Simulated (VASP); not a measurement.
All values below come from PBE GGA with D3 dispersion (Becke-Johnson damping), VASP's PBE PAW potentials (set 64) (plane waves; VASP 6.6.1).

Input for VASP

File POSCAR:
```
HgSe
6.3043280
  0.0000000000   0.5000000073   0.5000000073
  0.5000000073   0.0000000000   0.5000000073
  0.5000000073   0.5000000073   0.0000000000
Hg Se
1 1
Cartesian
  0.0000000000   0.0000000000   0.0000000000
  0.2500000036   0.2500000036   0.2500000036
```

**INCAR**
```
NELM = 100   # most electronic steps
GGA = PE
ISMEAR = 1   # Methfessel-Paxton
SIGMA = 0.1
EDIFF = 1E-7   # SCF stop (eV)
ISIF = 2   # forces and stress, cell fixed
LREAL = F   # projection in real space or not
PREC = Accurate
LWAVE = F
LMAXMIX = 6   # l cut-off of mixed one-centre charges
ALGO = Normal   # blocked Davidson
ENCUT = 520
LCHARG = F
LASPH = T   # aspherical one-centre terms
SYSTEM = HgSe
IVDW = 12
```

KPOINTS:
```
K-points
0
Gamma
 10 10 10
0 0 0
```

POTCAR, in this order: Hg Se (PBE.64 set). Program: vasp_std.

Output

File OUTCAR:
```
 ion  position               nearest neighbor table
   1  0.000  0.000  0.000-   2 2.73   2 2.73   2 2.73   2 2.73
   2  0.250  0.250  0.250-   1 2.73   1 2.73   1 2.73   1 2.73
  LATTYP: Found a face centered cubic cell.
 ALAT       =     6.3043280920
 Subroutine PRICEL returns:
 Original cell was already a primitive cell.
 Subroutine GETGRP returns: Found 24 space group operations
The static configuration has the point symmetry T_d .
The dynamic configuration has the point symmetry T_d .
 Subroutine INISYM returns: Found 24 space group operations
 Subroutine IBZKPT returns following result:
 Found     47 irreducible k-points:

 Following reciprocal coordinates:
            Coordinates               Weight
  0.000000  0.000000  0.000000      1.000000
  0.100000  0.000000  0.000000      8.000000
  0.200000  0.000000  0.000000      8.000000
  0.300000  0.000000  0.000000      8.000000
  0.400000  0.000000  0.000000      8.000000
  0.500000  0.000000  0.000000      4.000000
  0.100000  0.100000  0.000000      6.000000
  0.200000  0.100000  0.000000     24.000000
  0.300000  0.100000  0.000000     24.000000
...
```

**OSZICAR**
```
       N       E                     dE             d eps       ncg     rms          rms(c)
DAV:   1     0.112402769252E+03    0.11240E+03   -0.84197E+03  1222   0.121E+03
DAV:   2     0.563742863799E+00   -0.11184E+03   -0.10606E+03  1357   0.277E+02
DAV:   3    -0.436357938698E+01   -0.49273E+01   -0.48962E+01  1482   0.594E+01
DAV:   4    -0.439198185882E+01   -0.28402E-01   -0.28399E-01  1282   0.457E+00
DAV:   5    -0.439215329285E+01   -0.17143E-03   -0.17143E-03  1472   0.340E-01    0.649E+00
DAV:   6    -0.409530341983E+01    0.29685E+00   -0.63123E-01  1772   0.117E+01    0.520E+00
DAV:   7    -0.408776964985E+01    0.75338E-02   -0.11604E-01  1312   0.277E+00    0.248E+00
DAV:   8    -0.408713304509E+01    0.63660E-03   -0.13154E-02  1287   0.162E+00    0.189E-01
DAV:   9    -0.408698806389E+01    0.14498E-03   -0.20044E-03  1422   0.678E-01    0.667E-02
DAV:  10    -0.408699514910E+01   -0.70852E-05   -0.19218E-04  1282   0.194E-01    0.335E-02
DAV:  11    -0.408701294383E+01   -0.17795E-04   -0.54266E-05  1302   0.838E-02    0.124E-02
DAV:  12    -0.408701054457E+01    0.23993E-05   -0.11327E-05  1332   0.485E-02    0.522E-03
DAV:  13    -0.408701083202E+01   -0.28745E-06   -0.17201E-06  1272   0.891E-03    0.291E-03
DAV:  14    -0.408701075180E+01    0.80217E-07   -0.11621E-07  1055   0.351E-03
   1 F= -.46793957E+01 E0= -.46794576E+01  d E =0.185774E-03
```

File OUTCAR:
```
------------------------ aborting loop because EDIFF is reached ----------------------------------------
 Edisp (eV)   -0.59238
  FORCE on cell =-STRESS in cart. coord.  units (eV):
  Direction    XX          YY          ZZ          XY          YZ          ZX
  --------------------------------------------------------------------------------------
  Total      -0.95788    -0.95788    -0.95788     0.00000     0.00000     0.00000
  in kB     -24.49992   -24.49992   -24.49992     0.00000     0.00000     0.00000
  external pressure =      -24.50 kB  Pullay stress =        0.00 kB
  volume of cell :       62.64
      direct lattice vectors                 reciprocal lattice vectors
     0.000000000  3.152164046  3.152164046    -0.158621186  0.158621186  0.158621186
     3.152164046  0.000000000  3.152164046     0.158621186 -0.158621186  0.158621186
     3.152164046  3.152164046  0.000000000     0.158621186  0.158621186 -0.158621186
  FREE ENERGIE OF THE ION-ELECTRON SYSTEM (eV)
  ---------------------------------------------------
  free  energy   TOTEN  =        -4.6793957109 eV

  energy  without entropy=       -4.6795814850  energy(sigma->0) =       -4.67945764
```
(Selected blocks of OUTCAR.)

The compound is HgSe in the zinc blende structure. This cell is one point of a volume scan, at 1.06 of the reference volume.
